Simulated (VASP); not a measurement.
# Sr8Ti8O23 (a cell with a defect) in VASP: single point with PBEsol

Aim: the single point of Sr8Ti8O23 (a cell with a defect) with PBEsol.

Everything below comes from runs of VASP 6.6.1. Logs are shortened: lines on timing, memory, paths and dates and some standing lists are left out, and cuts for length are marked.

## (1) The cell of the first run

The cell holds a defect, 39 atoms: a = 7.783 Å, b = 7.783 Å, c = 7.783 Å, α = 90.00°, β = 90.00°, γ = 90.00°.

## (2) Single point, PBEsol

File INCAR:

```
PREC = Accurate
ENCUT = 520
EDIFF = 1E-7
ISMEAR = -1
SIGMA = 0.05
LREAL = Auto
LASPH = T
NELM = 100
ALGO = Normal
ISIF = 2
LWAVE = F
LCHARG = F
GGA = PS
NBANDS = 182
NELECT = 312.0
ISYM = 0
```

File KPOINTS:

```
Automatic mesh
0
Gamma
  1 1 1
  0.25 0.25 0.25
```

File POSCAR:

```
Sr8Ti8O23
1.0
    7.7828210000      0.0000000000      0.0000000000
    0.0000000000      7.7828210000      0.0000000000
    0.0000000000      0.0000000000      7.7828210000
Sr Ti O
8 8 23
Direct
    0.9907880000      0.9907370000      0.9995310000
    0.9913480000      0.9912880000      0.4972720000
    0.9913850000      0.5082780000      0.9996130000
    0.9911690000      0.5085230000      0.4996190000
    0.5084560000      0.9911590000      0.9995970000
    0.5085020000      0.9911920000      0.4996160000
    0.5090290000      0.5088990000      0.9996660000
    0.5084370000      0.5083820000      0.5019950000
    0.2485930000      0.2482000000      0.2333380000
    0.2515620000      0.2511560000      0.7660780000
    0.2495500000      0.7461230000      0.2531230000
    0.2499960000      0.7533050000      0.7453670000
    0.7463560000      0.2495970000      0.2535960000
    0.7535480000      0.2500350000      0.7458470000
    0.7489670000      0.7490280000      0.2492210000
    0.7505700000      0.7506170000      0.7500300000
    0.2508040000      0.2492630000      0.9997190000
    0.2498350000      0.7502450000      0.0000250000
    0.2503430000      0.7495660000      0.4999120000
    0.7494620000      0.2500370000      0.9996170000
    0.7504640000      0.2496380000      0.4996350000
    0.7503170000      0.7496350000      0.9997370000
    0.7498320000      0.7499710000      0.4997490000
    0.0087550000      0.2526710000      0.2692510000
    0.0048790000      0.2473640000      0.7323250000
    0.0013560000      0.7511400000      0.2484200000
    0.9995700000      0.7487380000      0.7515840000
    0.4950600000      0.2522760000      0.2679920000
    0.4911690000      0.2475080000      0.7288330000
    0.5004820000      0.7513550000      0.2476140000
    0.4986660000      0.7484870000      0.7518590000
    0.2524080000      0.0087240000      0.2705530000
    0.2476380000      0.0048230000      0.7316780000
    0.2525090000      0.4950040000      0.2673550000
    0.2472150000      0.4911200000      0.7301060000
    0.7514050000      0.0012130000      0.2477350000
    0.7485160000      0.9994320000      0.7518510000
    0.7511540000      0.5003260000      0.2478740000
    0.7487520000      0.4985390000      0.7511860000
```

Potentials or basis: VASP PAW PBE potentials, release 64 (Sr_sv, Ti_sv, O).

Started as:

```bash
$ cat potpaw_PBE.64/Sr_sv/POTCAR potpaw_PBE.64/Ti_sv/POTCAR potpaw_PBE.64/O/POTCAR > POTCAR
$ mpirun -np 1 vasp_std > vasp.out
```

OUTCAR:

```text
PREC = Accurate
   ENCUT = 520
   EDIFF = 1E-7
   ISMEAR = -1
   LREAL = Auto
   LASPH = T
   NELM = 100
   ISIF = 2
   GGA = PS
   NELECT = 312.0
   ISYM = 0

 ion  position               nearest neighbor table
   1  0.991  0.991  1.000-  22 2.65  36 2.69  26 2.69  37 2.70  27 2.70  18 2.75  20 2.76  17 2.85
                            25 2.89  33 2.89  24 2.93  32 2.94  16 3.28  15 3.30   9 3.37  14 3.37
   2  0.991  0.991  0.497-  23 2.66  26 2.69  32 2.69  36 2.70  24 2.70  33 2.71  25 2.71  27 2.74
                            37 2.74  21 2.75  19 2.76  15 3.29  16 3.30  12 3.35  14 3.35  13 3.36
   3  0.991  0.508  1.000-  22 2.65  27 2.69  38 2.69  39 2.70  26 2.71  20 2.75  18 2.76  17 2.85
                            24 2.89  35 2.90  25 2.91  34 2.91  16 3.29  15 3.29  11 3.37  14 3.37
   4  0.991  0.509  0.500-  23 2.66  24 2.68  35 2.68  38 2.71  27 2.71  26 2.72  39 2.72  34 2.72
                            25 2.72  21 2.75  19 2.75  16 3.29  15 3.29  14 3.34  11 3.34  12 3.37
   5  0.508  0.991  1.000-  22 2.66  37 2.69  30 2.69  31 2.70  36 2.70  18 2.75  20 2.75  17 2.84
                            32 2.90  29 2.91  33 2.91  28 2.92  16 3.29  15 3.29  13 3.37  12 3.37
   6  0.509  0.991  0.500-  23 2.66  32 2.68  29 2.68  30 2.71  37 2.71  28 2.72  33 2.72  36 2.72
                            31 2.73  19 2.75  21 2.76  15 3.29  16 3.29  12 3.34  13 3.34  14 3.37
   7  0.509  0.509  1.000-  22 2.65  31 2.68  39 2.69  38 2.70  30 2.70  20 2.75  18 2.76  17 2.85
                            34 2.89  28 2.89  35 2.93  29 2.93  15 3.28  16 3.29  10 3.37  11 3.37
   8  0.508  0.508  0.502-  23 2.66  29 2.69  39 2.70  31 2.70  28 2.70  35 2.70  34 2.70  38 2.74
                            30 2.74  19 2.75  21 2.76  16 3.29  15 3.30  13 3.35  11 3.35  12 3.36
   9  0.249  0.248  0.233-  17 1.82  32 1.89  24 1.89  28 1.94  34 1.94   1 3.37   5 3.38   3 3.38
                             7 3.40   2 3.50   6 3.52   4 3.52   8 3.54
  10  0.252  0.251  0.766-  17 1.82  29 1.89  35 1.89  33 1.94  25 1.94   7 3.37   5 3.38   3 3.38
                             1 3.40   8 3.50   6 3.52   4 3.52   2 3.55
  11  0.250  0.746  0.253-  19 1.92  26 1.93  30 1.95  34 1.96  18 1.97  32 2.05   4 3.34   8 3.35
                             2 3.36   3 3.37   7 3.37   6 3.37   1 3.40   5 3.40
  12  0.250  0.753  0.745-  19 1.91  31 1.94  27 1.95  33 1.96  18 1.98  35 2.04   6 3.34   2 3.35
                             8 3.36   4 3.37   5 3.37   1 3.38   7 3.41   3 3.41
  13  0.746  0.250  0.254-  21 1.92  36 1.93  38 1.95  28 1.96  20 1.98  24 2.05   6 3.34   8 3.35
                             2 3.36   4 3.37   5 3.37   7 3.37   1 3.40   3 3.41
  14  0.754  0.250  0.746-  21 1.92  39 1.93  37 1.95  25 1.96  20 1.98  29 2.05   4 3.34   2 3.35
                             8 3.36   3 3.37   6 3.37   1 3.37   7 3.40   5 3.41
  15  0.749  0.749  0.249-  30 1.93  38 1.94  22 1.94  23 1.95  36 1.96  26 1.96   7 3.28   5 3.29
                             2 3.29   3 3.29   6 3.29   4 3.29   1 3.30   8 3.30
  16  0.751  0.751  0.750-  37 1.94  27 1.94  22 1.94  23 1.95  31 1.96  39 1.96   1 3.28   5 3.29
                             8 3.29   3 3.29   7 3.29   6 3.29   4 3.29   2 3.30
  17  0.251  0.249  1.000-   9 1.82  10 1.82   5 2.84   7 2.85   3 2.85   1 2.85
  18  0.250  0.750  0.000-  11 1.97  12 1.98   5 2.75   1 2.75   3 2.76   7 2.76
  19  0.250  0.750  0.500-  12 1.91  11 1.92   8 2.75   6 2.75   4 2.75   2 2.76
  20  0.749  0.250  1.000-  14 1.98  13 1.98   7 2.75   5 2.75   3 2.75   1 2.76
  21  0.750  0.250  0.500-  13 1.92  14 1.92   2 2.75   4 2.75   6 2.76   8 2.76
  22  0.750  0.750  1.000-  15 1.94  16 1.94   1 2.65   7 2.65   3 2.65   5 2.66
[... 15 lines left out ...]
  38  0.751  0.500  0.248-  15 1.94  13 1.95   3 2.69   7 2.70   4 2.71   8 2.74
  39  0.749  0.499  0.751-  14 1.93  16 1.96   7 2.69   8 2.70   3 2.70   4 2.72

IMPORTANT INFORMATION: All symmetrisations will be switched off!
NOSYMM: (Re-)initialisation of all symmetry stuff for point group C_1.

----------------------------------------------------------------------------------------

                                     Primitive cell

  volume of cell :     471.4234

  direct lattice vectors                    reciprocal lattice vectors
     7.782821000  0.000000000  0.000000000     0.128488115  0.000000000  0.000000000
     0.000000000  7.782821000  0.000000000     0.000000000  0.128488115  0.000000000
     0.000000000  0.000000000  7.782821000     0.000000000  0.000000000  0.128488115

  length of vectors
     7.782821000  7.782821000  7.782821000     0.128488115  0.128488115  0.128488115

  position of ions in fractional coordinates (direct lattice)
     0.990788000  0.990737000  0.999531000
     0.991348000  0.991288000  0.497272000
     0.991385000  0.508278000  0.999613000
     0.991169000  0.508523000  0.499619000
     0.508456000  0.991159000  0.999597000
     0.508502000  0.991192000  0.499616000
[... 31 lines left out ...]
     0.751154000  0.500326000  0.247874000
     0.748752000  0.498539000  0.751186000

  ion indices of the primitive-cell ions
   primitive index   ion index
                 1           1
                 2           2
                 3           3
                 4           4
                 5           5
                 6           6
[... 31 lines left out ...]
                38          38
                39          39

----------------------------------------------------------------------------------------

 KPOINTS: Automatic mesh

Automatic generation of k-mesh.
 Grid dimensions read from file:
 generate k-points for:    1    1    1

 Generating k-lattice:

  Cartesian coordinates                     Fractional coordinates (reciprocal lattice)
     0.128488115  0.000000000  0.000000000     1.000000000  0.000000000  0.000000000
     0.000000000  0.128488115  0.000000000     0.000000000  1.000000000  0.000000000
     0.000000000  0.000000000  0.128488115     0.000000000  0.000000000  1.000000000

  Length of vectors
     0.128488115  0.128488115  0.128488115

  Shift w.r.t. Gamma in fractional coordinates (k-lattice)
     0.250000000  0.250000000  0.250000000

 Subroutine IBZKPT returns following result:
 ===========================================

 Found      4 irreducible k-points:

 Following reciprocal coordinates:
            Coordinates               Weight
  0.250000  0.250000  0.250000      2.000000
 -0.250000  0.250000  0.250000      2.000000
 -0.250000 -0.250000  0.250000      2.000000
  0.250000 -0.250000  0.250000      2.000000
   k-points           NKPTS =      4   k-points in BZ     NKDIM =      4   number of bands    NBANDS=    182
   number of dos      NEDOS =    301   number of ions     NIONS =     39
   total plane-waves  NPLWV = 216000
   dimension x,y,z NGX =    60 NGY =   60 NGZ =   60
   dimension x,y,z NGXF=   120 NGYF=  120 NGZF=  120
   ions per type =               8   8  23
   NGX,Y,Z   is equivalent  to a cutoff of  12.82, 12.82, 12.82 a.u.
   NGXF,Y,Z  is equivalent  to a cutoff of  25.63, 25.63, 25.63 a.u.
 SYSTEM =  unknown system
   PREC   = accura    normal or accurate (medium, high low for compatibility)
   ISTART =      0    job   : 0-new  1-cont  2-samecut
   ICHARG =      2    charge: 1-file 2-atom 10-const
   ISPIN  =      1    spin polarized calculation?
   LNONCOLLINEAR =      F non collinear calculations
   LSORBIT =      F    spin-orbit coupling
   LASPH  =      T    aspherical Exc in radial PAW
   ENCUT  =  520.0 eV  38.22 Ry    6.18 a.u.  14.47 14.47 14.47*2*pi/ulx,y,z
   NELM   =    100;   NELMIN=  2; NELMDL= -5     # of ELM steps
   EDIFF  = 0.1E-06   stopping-criterion for ELM
   LREAL  =      T    real-space projection
   EDIFFG = 0.1E-05   stopping-criterion for IOM
   NSW    =      0    number of steps for IOM
   IBRION =     -1    ionic relax: 0-MD 1-quasi-New 2-CG
   NFREE  =      0    steps in history (QN), initial steepest desc. (CG)
   ISIF   =      2    stress and relaxation
   ISYM   =      0    0-nonsym 1-usesym 2-fastsym
   POTIM  = 0.5000    time-step for ionic-motion
   TEBEG  =    0.0;   TEEND  =   0.0 temperature during run
   PSTRESS=    0.0 pullay stress
   NELECT =     312.0000    total number of electrons
   NUPDOWN=      -1.0000    fix difference up-down
   EMIN   =  10.00;   EMAX   =-10.00  energy-range for DOS
   EFERMI =   0.00;   METHOD = LEGACY
   ISMEAR =    -1;   SIGMA  =   0.05  broadening in eV -4-tet -1-fermi 0-gaus
   EFERMI_NEDOS =   21; number of points for ismear=-14 and -15
   IALGO  =     38    algorithm
   IMIX   =      4    mixing-type and parameters
     AMIX     =   0.40;   BMIX     =  1.00
     AMIX_MAG =   1.60;   BMIX_MAG =  1.00
  volume/ion in A,a.u.               =      12.09        81.57
  Fermi-wavevector in a.u.,A,eV,Ry     =   1.426667  2.696010 27.693014  2.035379
  Thomas-Fermi vector in A             =   2.546920
   LORBIT       =      0    0 simple, 1 ext, 2 COOP (PROOUT), +10 PAW based schemes
   GGA     = PS    functional components
   LHFCALC =     F    Hartree Fock is set to
   AEXX    =    0.0000 exact exchange contribution
   IVDW    =     0    specifies the selected vdW correction
   LEPSILON=     F    determine dielectric tensor
   LRPA    =     F    only Hartree local field effects (RPA)
 non-spin polarized calculation
  energy-cutoff  :      520.00
  volume of cell :      471.42
 maximum number of plane-waves:     12704
 NGX is ok and might be reduce to    60
   NGX = 29   NGY = 29   NGZ = 29

 number of electron     312.0000054 magnetization

 Free energy of the ion-electron system (eV)
  ---------------------------------------------------
  ext. energy  EPLUGINS =         0.00000000
  ---------------------------------------------------
  free energy    TOTEN  =      -338.02530506 eV

  energy without entropy =     -338.02530506  energy(sigma->0) =     -338.02530506

 E-fermi :   5.0846     XC(G=0): -11.4143

 val. band max:        3.7767846826   @ k =   0.2500   0.2500   0.2500
 cond. band min:       6.3203557982   @ k =  -0.2500  -0.2500   0.2500
 fundamental gap:      2.5435711156
 Fermi energy:         5.0846128759

 k-point     1 :       0.2500    0.2500    0.2500
  band No.  band energies     occupation
      1     -52.2994      2.00000
      2     -52.2970      2.00000
      3     -52.2175      2.00000
      4     -52.2174      2.00000
      5     -52.2160      2.00000
      6     -52.2156      2.00000
[... 160 lines left out ...]
    167       7.5632      0.00000
    168       7.5920      0.00000
[... 511 lines left out ...]
    167       7.5629      0.00000
    168       7.5806      0.00000
 [bands above 168 left out]

------------------------ aborting loop because EDIFF is reached ----------------------------------------

  FORCE on cell =-STRESS in cart. coord.  units (eV):
  Direction    XX          YY          ZZ          XY          YZ          ZX
  --------------------------------------------------------------------------------------
  -------------------------------------------------------------------------------------
  Total      -15.9461540    -15.9610188    -14.9767311      0.0402282      0.2063913      0.2073196
  in kB      -54.1945245    -54.2450439    -50.8998484      0.1367194      0.7014406      0.7045954
  external PRESSURE =     -53.1131389 kB  Pullay stress =       0.0000000 kB

 VOLUME and BASIS-vectors are now :
 -----------------------------------------------------------------------------
  energy-cutoff  :      520.00
  volume of cell :      471.42
      direct lattice vectors                 reciprocal lattice vectors
     7.782821000  0.000000000  0.000000000     0.128488115  0.000000000  0.000000000
     0.000000000  7.782821000  0.000000000     0.000000000  0.128488115  0.000000000
     0.000000000  0.000000000  7.782821000     0.000000000  0.000000000  0.128488115

 POSITION                                       TOTAL-FORCE (eV/Angst)
 -----------------------------------------------------------------------------------
      7.71113      7.71073      7.77917         0.025861      0.024254     -0.008859
      7.71548      7.71502      3.87018         0.006850      0.007570      0.029977
      7.71577      3.95584      7.77981         0.008625     -0.008212     -0.000945
      7.71409      3.95774      3.88845         0.008869     -0.008234      0.000366
      3.95722      7.71401      7.77968        -0.007417      0.009068     -0.000354
      3.95758      7.71427      3.88842        -0.006804      0.007947      0.000639
[... 31 lines left out ...]
      5.84610      3.89395      1.92916        -0.002529     -0.007694     -0.005892
      5.82740      3.88004      5.84635         0.007821      0.007356      0.007450
 -----------------------------------------------------------------------------------
    total drift:                               -0.006976      0.005638      0.012812

  FREE ENERGIE OF THE ION-ELECTRON SYSTEM (eV)
  ---------------------------------------------------
  free  energy   TOTEN  =      -338.0253050606 eV

  energy  without entropy=     -338.0253050605  energy(sigma->0) =     -338.02530506
```

It took 12 min on 1 thread of AMD EPYC 7R13 (Zen 3), shared host; peak memory 0.59 GiB.

What came out:

* Free energy: -338.0253 eV
* Largest force: 0.092 eV/Å

Forces on the atoms (eV/Å):
```
Sr   0.026  0.024 -0.009
Sr   0.007  0.008  0.030
Sr   0.009 -0.008 -0.001
Sr   0.009 -0.008  0.000
Sr  -0.007  0.009  0.000
Sr  -0.007  0.008  0.001
Sr  -0.026 -0.025  0.009
Sr  -0.007 -0.006 -0.032
Ti   0.046  0.052  0.061
Ti  -0.051 -0.042 -0.054
Ti   0.022  0.078 -0.016
Ti  -0.019 -0.079  0.020
Ti   0.078  0.021 -0.022
Ti  -0.082 -0.022  0.012
Ti   0.046  0.041  0.020
Ti  -0.030 -0.035 -0.003
O   -0.002  0.001  0.002
O   -0.003  0.000 -0.004
O   -0.002 -0.001 -0.006
O    0.002  0.001  0.001
O   -0.001  0.002  0.002
O   -0.002  0.001  0.000
O   -0.001  0.001  0.000
O   -0.070 -0.029 -0.017
O    0.030  0.022 -0.007
O   -0.011 -0.009 -0.012
O    0.006  0.004  0.003
O   -0.029 -0.022  0.005
O    0.068  0.026  0.021
O   -0.010 -0.005 -0.006
O    0.009  0.006  0.008
O   -0.026 -0.071 -0.022
O    0.021  0.027 -0.006
O   -0.022 -0.031  0.008
O    0.029  0.067  0.019
O   -0.008 -0.010 -0.010
O    0.003  0.007  0.005
O   -0.003 -0.008 -0.006
O    0.008  0.007  0.007
```

Levels at points of the mesh, in eV from the Fermi level:
```
           k point  band 152  band 153  band 154  band 155  band 156  band 157  band 158  band 159  band 160  band 161
(0.25, 0.25, 0.25)     -1.74     -1.47     -1.46     -1.35     -1.31      1.24      1.33      1.34      1.43      1.44
```

Caveat: the k points lie up to 0.81 Å⁻¹ apart; the cell carries a net charge on a neutralising background, which shifts energy and pressure; the cell is charged against a uniform background, so pressure and absolute levels hang on convention; the PAW data sets were made with another functional, which shifts forces and pressure a little.
